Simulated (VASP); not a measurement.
A VASP calculation is set up with these files.

File KPOINTS:
```
Automatic mesh
0
Gamma
7 7 7
0 0 0
```

**POSCAR**
```
Ga2Pt
1
    0.0000000000     2.9679200000     2.9679200000
    2.9679200000     0.0000000000     2.9679200000
    2.9679200000     2.9679200000     0.0000000000
Ga Pt
2 1
Direct
  0.7500000000   0.7500000000   0.7500000000
  0.2500000000   0.2500000000   0.2500000000
  0.0000000000   0.0000000000   0.0000000000
```

**INCAR**
```
SYSTEM = Ga2Pt
PREC = Accurate
ENCUT = 400
EDIFF = 1E-6
NELM = 100
ALGO = Normal
LREAL = .FALSE.
LASPH = .TRUE.
ISMEAR = 1
SIGMA = 0.1
GGA = PE
LMAXMIX = 6
LWAVE = .FALSE.
LCHARG = .FALSE.
ISIF = 2
LSORBIT = .TRUE.
MAGMOM = 0 0 0 0 0 0 0 0 0
GGA_COMPAT = .FALSE.
```

POTCAR, in this order: Ga_d Pt (PBE.64 set). Program: vasp_std.

The run wrote:

standard output:
```
 POSCAR found type information on POSCAR GaPt
 POSCAR found :  2 types and       3 ions
 Reading from existing POTCAR

 -----------------------------------------------------------------------------
|                                                                             |
|     EEEEEEE  RRRRRR   RRRRRR   OOOOOOO  RRRRRR      ###     ###     ###     |
|     E        R     R  R     R  O     O  R     R     ###     ###     ###     |
|     E        R     R  R     R  O     O  R     R     ###     ###     ###     |
|     EEEEE    RRRRRR   RRRRRR   O     O  RRRRRR       #       #       #      |
|     E        R   R    R   R    O     O  R   R                               |
|     E        R    R   R    R   O     O  R    R      ###     ###     ###     |
|     EEEEEEE  R     R  R     R  OOOOOOO  R     R     ###     ###     ###     |
|                                                                             |
|     ERROR: Noncollinear calculations require that VASP is compiled          |
|     without the flag -DNGXhalf and-DNGZhalf.                                |
|     You probably tried to run a noncollinear calculation                    |
|     (LNONCOLLINEAR=T) with the executable vasp_std. Use vasp_ncl            |
|     instead!                                                                |
|                                                                             |
|       ---->  I REFUSE TO CONTINUE WITH THIS SICK JOB ... BYE!!! <----       |
|                                                                             |
 -----------------------------------------------------------------------------
```

Q: Read input and log: which fault does this run have?
A) ALGO = VeryFast starts from random orbitals with almost no delay (NELMDL = -1)
B) LEPSILON was set with a meta-GGA
C) a metal was run with a tiny SIGMA on a coarse mesh
D) LSORBIT needs the non-collinear program vasp_ncl

A: D, LSORBIT needs the non-collinear program vasp_ncl. VASP stops with an error: ERROR: Noncollinear calculations require that VASP is compiled without the flag -DNGXhalf and-DNGZhalf. You probably tried to run a noncollinear calculation (LNONCOLLINEAR=T) with the executable vasp_std. Use vasp_ncl instead! ----> I REFUSE TO CONTINUE WITH THIS SICK JOB ... BYE!!! <----

To mend it, run vasp_ncl.

The mended run (PBE GGA with spin-orbit coupling, plane waves, VASP's PBE PAW potentials (set 64)) converges, and its OSZICAR ends with
```
   1 F= -.13937978E+02 E0= -.13937210E+02  d E =-.230565E-02  mag=     0.0000     0.0000     0.0000
```

The structure comes from a computed database's Ga2Pt entry (Fm-3m); how it stands against other phases isn't given here. The cell was not relaxed at this level.
